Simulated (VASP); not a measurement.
Computed with PBE GGA, VASP's PBE PAW potentials (set 64) (plane waves; VASP).

VASP ran on this input.

**KPOINTS**
```
Automatic mesh
0
Gamma
8 8 8
0 0 0
```

File POSCAR:
```
Cu3Au
1
    3.7774966858    -0.0000000000     0.0000000000
    0.0000000000     3.7774966858    -0.0000000000
   -0.0000000000     0.0000000000     3.7774966858
Cu Au
3 1
Direct
  0.0000000000   0.5000000000   0.5000000000
  0.5000000000   0.0000000000   0.5000000000
  0.5000000000   0.5000000000   0.0000000000
  0.0000000000   0.0000000000   0.0000000000
```

INCAR:
```
! general
SYSTEM   =  Cu3Au
PREC     =  Accurate
ENCUT    =  500
LREAL    =  .FALSE.
LASPH    =  .TRUE.

! electronic loop
EDIFF    =  1E-6
NELM     =  100
ALGO     =  Normal
LMAXMIX  =  6

! smearing
ISMEAR   =  1
SIGMA    =  0.1

! functional
GGA      =  PE

! ions
IBRION   =  2
NSW      =  40
ISIF     =  3
EDIFFG   =  -0.02

! output
LWAVE    =  .FALSE.
LCHARG   =  .FALSE.
```

POTCAR, in this order: Cu Au (PBE.64 set). Program: vasp_std.

The resulting files:

OUTCAR:
```
 ion  position               nearest neighbor table
   1  0.000  0.500  0.500-   2 2.67   3 2.67   4 2.67   3 2.67   4 2.67   2 2.67   4 2.67   4 2.67
                             2 2.67   3 2.67   3 2.67   2 2.67
   2  0.500  0.000  0.500-   1 2.67   3 2.67   4 2.67   3 2.67   4 2.67   1 2.67   3 2.67   3 2.67
                             1 2.67   4 2.67   4 2.67   1 2.67
   3  0.500  0.500  0.000-   1 2.67   2 2.67   4 2.67   1 2.67   2 2.67   2 2.67   4 2.67   2 2.67
                             1 2.67   4 2.67   1 2.67   4 2.67
   4  0.000  0.000  0.000-   1 2.67   2 2.67   3 2.67   1 2.67   2 2.67   1 2.67   3 2.67   1 2.67
                             2 2.67   3 2.67   2 2.67   3 2.67
  LATTYP: Found a simple cubic cell.
 ALAT       =     3.7774966858
 Subroutine PRICEL returns:
 Original cell was already a primitive cell.
 Subroutine GETGRP returns: Found 48 space group operations
The static configuration has the point symmetry O_h .
The dynamic configuration has the point symmetry O_h .
 Subroutine INISYM returns: Found 48 space group operations
 Subroutine IBZKPT returns following result:
 Found     35 irreducible k-points:

 Following reciprocal coordinates:
            Coordinates               Weight
  0.000000  0.000000  0.000000      1.000000
  0.125000  0.000000  0.000000      6.000000
  0.250000  0.000000  0.000000      6.000000
  0.375000  0.000000  0.000000      6.000000
  0.500000  0.000000  0.000000      3.000000
  0.125000  0.125000  0.000000     12.000000
  0.250000  0.125000  0.000000     24.000000
  0.375000  0.125000  0.000000     24.000000
  0.500000  0.125000  0.000000     12.000000
  0.250000  0.250000  0.000000     12.000000
  0.375000  0.250000  0.000000     24.000000
  0.500000  0.250000  0.000000     12.000000
  0.375000  0.375000  0.000000     12.000000
  0.500000  0.375000  0.000000     12.000000
  0.500000  0.500000  0.000000      3.000000
  0.125000  0.125000  0.125000      8.000000
  0.250000  0.125000  0.125000     24.000000
  0.375000  0.125000  0.125000     24.000000
  0.500000  0.125000  0.125000     12.000000
  0.250000  0.250000  0.125000     24.000000
  0.375000  0.250000  0.125000     48.000000
  0.500000  0.250000  0.125000     24.000000
  0.375000  0.375000  0.125000     24.000000
  0.500000  0.375000  0.125000     24.000000
  0.500000  0.500000  0.125000      6.000000
  0.250000  0.250000  0.250000      8.000000
  0.375000  0.250000  0.250000     24.000000
  0.500000  0.250000  0.250000     12.000000
  0.375000  0.375000  0.250000     24.000000
  0.500000  0.375000  0.250000     24.000000
  0.500000  0.500000  0.250000      6.000000
  0.375000  0.375000  0.375000      8.000000
  0.500000  0.375000  0.375000     12.000000
  0.500000  0.500000  0.375000      6.000000
  0.500000  0.500000  0.500000      1.000000
   k-points           NKPTS =     35   k-points in BZ     NKDIM =     35   number of bands    NBANDS=     26
   number of dos      NEDOS =    301   number of ions     NIONS =      4
   total plane-waves  NPLWV =  21952
   dimension x,y,z NGX =    28 NGY =   28 NGZ =   28
   dimension x,y,z NGXF=    56 NGYF=   56 NGZF=   56
   ions per type =               3   1
   PREC   = accura    normal or accurate (medium, high low for compatibility)
   ISTART =      0    job   : 0-new  1-cont  2-samecut
   ICHARG =      2    charge: 1-file 2-atom 10-const
   ISPIN  =      1    spin polarized calculation?
   LNONCOLLINEAR =      F non collinear calculations
   LSORBIT =      F    spin-orbit coupling
   INIWAV =      1    electr: 0-lowe 1-rand  2-diag
   ENCUT  =  500.0 eV  36.75 Ry    6.06 a.u.   6.89  6.89  6.89*2*pi/ulx,y,z
   NELM   =    100;   NELMIN=  2; NELMDL= -5     # of ELM steps
   EDIFF  = 0.1E-05   stopping-criterion for ELM
   LREAL  =      F    real-space projection
   NLSPLINE    = F    spline interpolate recip. space projectors
...
```

OSZICAR:
```
       N       E                     dE             d eps       ncg     rms          rms(c)
DAV:   1     0.355636958581E+03    0.35564E+03   -0.20158E+04  1876   0.263E+03
DAV:   2     0.189085944138E+02   -0.33673E+03   -0.32644E+03  1826   0.443E+02
DAV:   3    -0.160551211768E+02   -0.34964E+02   -0.33402E+02  2324   0.180E+02
DAV:   4    -0.171846964082E+02   -0.11296E+01   -0.11225E+01  2534   0.356E+01
DAV:   5    -0.171982715068E+02   -0.13575E-01   -0.13560E-01  2634   0.324E+00    0.152E+01
DAV:   6    -0.157635505416E+02    0.14347E+01   -0.27113E+01  2088   0.117E+02    0.748E+00
DAV:   7    -0.146083169185E+02    0.11552E+01   -0.70048E+00  2222   0.868E+01    0.472E+00
DAV:   8    -0.146069776681E+02    0.13393E-02   -0.47488E-01  2470   0.795E+00    0.322E+00
DAV:   9    -0.146154828398E+02   -0.85052E-02   -0.34579E-01  2786   0.142E+01    0.214E+00
DAV:  10    -0.145794018547E+02    0.36081E-01   -0.17462E-01  2962   0.115E+01    0.176E-01
DAV:  11    -0.145805242693E+02   -0.11224E-02   -0.16303E-02  2632   0.149E+00    0.238E-01
DAV:  12    -0.145803516904E+02    0.17258E-03   -0.34970E-04  2768   0.241E-01    0.977E-02
DAV:  13    -0.145802980331E+02    0.53657E-04   -0.22805E-04  2714   0.160E-01    0.216E-02
DAV:  14    -0.145802978452E+02    0.18794E-06   -0.18595E-05  2148   0.437E-02    0.120E-02
DAV:  15    -0.145802978698E+02   -0.24603E-07   -0.48768E-07  1018   0.109E-02
   1 F= -.14580298E+02 E0= -.14580054E+02  d E =-.145803E+02
       N       E                     dE             d eps       ncg     rms          rms(c)
DAV:   1    -0.146796232187E+02   -0.99325E-01   -0.16181E+00  2030   0.238E+01    0.248E+00
DAV:   2    -0.146154019847E+02    0.64221E-01   -0.83414E-01  1960   0.216E+01    0.112E+00
DAV:   3    -0.145835589481E+02    0.31843E-01   -0.19671E-01  2056   0.123E+01    0.552E-01
DAV:   4    -0.145815335564E+02    0.20254E-02   -0.79396E-03  2742   0.162E+00    0.382E-01
DAV:   5    -0.145806403283E+02    0.89323E-03   -0.42654E-03  2830   0.154E+00    0.159E-01
DAV:   6    -0.145804015969E+02    0.23873E-03   -0.85529E-04  2808   0.543E-01    0.574E-02
DAV:   7    -0.145803902511E+02    0.11346E-04   -0.22803E-04  2812   0.213E-01    0.135E-02
DAV:   8    -0.145803912632E+02   -0.10120E-05   -0.20909E-05  2024   0.522E-02    0.287E-03
DAV:   9    -0.145803910572E+02    0.20595E-06   -0.61371E-07   974   0.177E-02
   2 F= -.14580391E+02 E0= -.14580233E+02  d E =-.931874E-04
       N       E                     dE             d eps       ncg     rms          rms(c)
DAV:   1    -0.146059969548E+02   -0.25606E-01   -0.39765E-01  2028   0.116E+01    0.127E+00
DAV:   2    -0.145908762037E+02    0.15121E-01   -0.22180E-01  1990   0.111E+01    0.603E-01
DAV:   3    -0.145817037462E+02    0.91725E-02   -0.53152E-02  2036   0.666E+00    0.257E-01
DAV:   4    -0.145813416035E+02    0.36214E-03   -0.23864E-03  2718   0.722E-01    0.193E-01
DAV:   5    -0.145811268692E+02    0.21473E-03   -0.10464E-03  2860   0.745E-01    0.684E-02
DAV:   6    -0.145810691278E+02    0.57741E-04   -0.17690E-04  2744   0.226E-01    0.333E-02
DAV:   7    -0.145810621824E+02    0.69453E-05   -0.56647E-05  2796   0.112E-01    0.477E-03
DAV:   8    -0.145810615393E+02    0.64313E-06   -0.53633E-06  1694   0.251E-02
   3 F= -.14581062E+02 E0= -.14580862E+02  d E =-.763670E-03
```

File OUTCAR:
```
------------------------ aborting loop because EDIFF is reached ----------------------------------------
  FORCE on cell =-STRESS in cart. coord.  units (eV):
  Direction    XX          YY          ZZ          XY          YZ          ZX
  --------------------------------------------------------------------------------------
  Total       -0.0050739     -0.0050739     -0.0050739     -0.0000000     -0.0000000     -0.0000000
  in kB       -0.1499884     -0.1499884     -0.1499884     -0.0000000     -0.0000000     -0.0000000
  external PRESSURE =      -0.1499884 kB  Pullay stress =       0.0000000 kB
  volume of cell :       54.20
      direct lattice vectors                 reciprocal lattice vectors
     3.784411099 -0.000000000  0.000000000     0.264241906  0.000000000  0.000000000
     0.000000000  3.784411099 -0.000000000     0.000000000  0.264241906  0.000000000
    -0.000000000  0.000000000  3.784411099    -0.000000000  0.000000000  0.264241906
  FREE ENERGIE OF THE ION-ELECTRON SYSTEM (eV)
  ---------------------------------------------------
  free  energy   TOTEN  =       -14.5810615393 eV

  energy  without entropy=      -14.5804621130  energy(sigma->0) =      -14.58086173

 reached required accuracy - stopping structural energy minimisation
```
(Selected blocks of OUTCAR.)

File CONTCAR:
```
Cu3Au
   1.00000000000000
     3.7844110985164114   -0.0000000000000000    0.0000000000000000
     0.0000000000000000    3.7844110985164114   -0.0000000000000000
    -0.0000000000000000    0.0000000000000000    3.7844110985164114
  Cu              Au
     3     1
Direct
     0.0000000000000000    0.5000000000000000    0.5000000000000000
     0.5000000000000000    0.0000000000000000    0.5000000000000000
     0.5000000000000000    0.5000000000000000    0.0000000000000000
     0.0000000000000000    0.0000000000000000    0.0000000000000000
```

The compound is Cu3Au in the L1_2 structure. This run relaxes it. Symmetry was kept, so distortions that lower it aren't found.
